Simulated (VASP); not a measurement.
Calculation: PBE GGA, VASP's PBE PAW potentials (set 64) (plane waves; VASP).

Input for VASP

### INCAR
```
LASPH = .TRUE.   # aspherical one-centre terms
ALGO = Normal   # blocked Davidson
NELM = 100   # most electronic steps
LMAXMIX = 4
ENCUT = 480   # plane-wave cut-off (eV)
PREC = Accurate
EDIFF = 1E-7   # SCF stop (eV)
SIGMA = 0.05   # width (eV)
GGA = PE   # PBE
ISIF = 2   # forces and stress, cell fixed
LCHARG = .FALSE.
LWAVE = .FALSE.
SYSTEM = ZrS2
LREAL = .FALSE.
ISMEAR = 0
```

### KPOINTS
```
Automatic mesh
0
Gamma
8 8 4
0 0 0
```

File POSCAR:
```
ZrS2
3.6826930
  0.4999999346  -0.8660252966   0.0000000000
  0.4999999346   0.8660252966   0.0000000000
  0.0000000000   0.0000000000   1.7776732867
Zr S
1 2
Cart
  0.0000000000   0.0000000000   0.0000000000
  0.4999999346   0.2886756762   0.3939278875
  0.4999999346  -0.2886756762   1.3837453992
```

POTCAR, in this order: Zr_sv S (PBE.64 set). Program: vasp_std.

Output of the run:

OSZICAR:
```
       N       E                     dE             d eps       ncg     rms          rms(c)
DAV:   1     0.172974120900E+03    0.17297E+03   -0.11306E+04  1120   0.128E+03
DAV:   2    -0.134755322035E+02   -0.18645E+03   -0.18387E+03  1472   0.301E+02
DAV:   3    -0.234080784505E+02   -0.99325E+01   -0.99202E+01  2024   0.675E+01
DAV:   4    -0.236194941143E+02   -0.21142E+00   -0.21137E+00  1592   0.862E+00
DAV:   5    -0.236251024615E+02   -0.56083E-02   -0.56082E-02  1848   0.114E+00    0.163E+01
DAV:   6    -0.214889825415E+02    0.21361E+01   -0.89081E+00  1328   0.166E+01    0.819E+00
DAV:   7    -0.214354738982E+02    0.53509E-01   -0.65514E-01  1752   0.486E+00    0.371E+00
DAV:   8    -0.214391061180E+02   -0.36322E-02   -0.86699E-02  1544   0.202E+00    0.669E-01
DAV:   9    -0.214401089548E+02   -0.10028E-02   -0.10577E-02  1616   0.720E-01    0.451E-01
DAV:  10    -0.214403641681E+02   -0.25521E-03   -0.17279E-03  1536   0.307E-01    0.148E-01
DAV:  11    -0.214403973416E+02   -0.33173E-04   -0.14638E-04  1496   0.835E-02    0.514E-02
DAV:  12    -0.214404351582E+02   -0.37817E-04   -0.73888E-05  1360   0.594E-02    0.310E-02
DAV:  13    -0.214404366041E+02   -0.14459E-05   -0.19115E-06  1736   0.885E-03    0.142E-02
DAV:  14    -0.214404381109E+02   -0.15068E-05   -0.29557E-06  1464   0.123E-02    0.211E-03
DAV:  15    -0.214404382065E+02   -0.95648E-07   -0.14497E-07  1256   0.242E-03
   1 F= -.21440438E+02 E0= -.21440438E+02  d E =-.135484E-12
```

### OUTCAR
```
------------------------ aborting loop because EDIFF is reached ----------------------------------------
  FORCE on cell =-STRESS in cart. coord.  units (eV):
  Direction    XX          YY          ZZ          XY          YZ          ZX
  --------------------------------------------------------------------------------------
  Total        0.0142083      0.0142083     -0.0029536     -0.0000000      0.0000000      0.0000000
  in kB        0.2960567      0.2960567     -0.0615435     -0.0000000      0.0000000      0.0000000
  external PRESSURE =       0.1768566 kB  Pullay stress =       0.0000000 kB
  volume of cell :       76.89
      direct lattice vectors                 reciprocal lattice vectors
     1.841346259 -3.189305298  0.000000000     0.271540454 -0.156773953  0.000000000
     1.841346259  3.189305298  0.000000000     0.271540454  0.156773953  0.000000000
     0.000000000  0.000000000  6.546624969     0.000000000  0.000000000  0.152750464
 POSITION                                       TOTAL-FORCE (eV/Angst)
 -----------------------------------------------------------------------------------
      0.00000      0.00000      0.00000        -0.000000      0.000000      0.000000
      1.84135      1.06310      1.45072         0.000000      0.000000     -0.010881
      1.84135     -1.06310      5.09591        -0.000000     -0.000000      0.010881
 -----------------------------------------------------------------------------------
    total drift:                                0.000000      0.000000      0.000000
  FREE ENERGIE OF THE ION-ELECTRON SYSTEM (eV)
  ---------------------------------------------------
  free  energy   TOTEN  =       -21.4404382065 eV

  energy  without entropy=      -21.4404382065  energy(sigma->0) =      -21.44043821
```
(Selected blocks of OUTCAR.)

Without a dispersion term in the relaxation, distances and binding between the weakly bound layers, chains or molecules are unreliable, and so is what depends on them.

The compound is ZrS2 in the 1T layered structure. It was relaxed first, which changed the volume by +14 %.
